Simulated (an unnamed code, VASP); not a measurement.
Two plane-wave programs on Zr2NF2

```
Zr N F
1.0
     3.24470    0.00000    0.00000
    -1.62235    2.80999    0.00000
     0.00000    0.00000   34.00000
Zr N F
2 1 2
Direct
  0.33333 0.66667 0.53848
  0.66667 0.33333 0.46152
  0.00000 0.00000 0.50000
  0.00000 0.00000 0.57127
  0.00000 0.00000 0.42873
```

The cell was built by a generator and needn't be a form met in nature.

Alike in both runs: task single point; functional PBE; dispersion D3(BJ); k mesh 6 × 6 × 1; occupations gaussian, width 0.1 eV; no spin polarisation.

|  | VASP | unnamed code |
| --- | --- | --- |
| version | VASP 6.6.1 | unnamed code |
| potentials or method | VASP PAW PBE potentials, release 64 (Zr_sv, N, F) | scalar-relativistic, plane waves, PAW |
| plane-wave cutoff (eV) | 520 | 420 |
| valence electrons in the cell | 43 | 43 |

VASP gave:

- gap on the k mesh at the Fermi level (eV): none
- rms of the force components (eV/Å): 1.392
- work function, face that differs most (eV): 2.24

Task: Which values does the unnamed code return?

Result: gap on the k mesh at the Fermi level (eV): none; rms of the force components (eV/Å): 1.380; work function, face that differs most (eV): 2.22.

Atom by atom the forces differ by 0.013 eV/Å (rms over components). A gap of «none» marks a metal or a gap that the smearing closes.

Caveats: the k mesh is coarse (spacing up to 0.37 Å⁻¹), so the values aren't converged; an odd number of electrons without spin polarisation forces a metal; a magnetic or distorted state may lie lower.
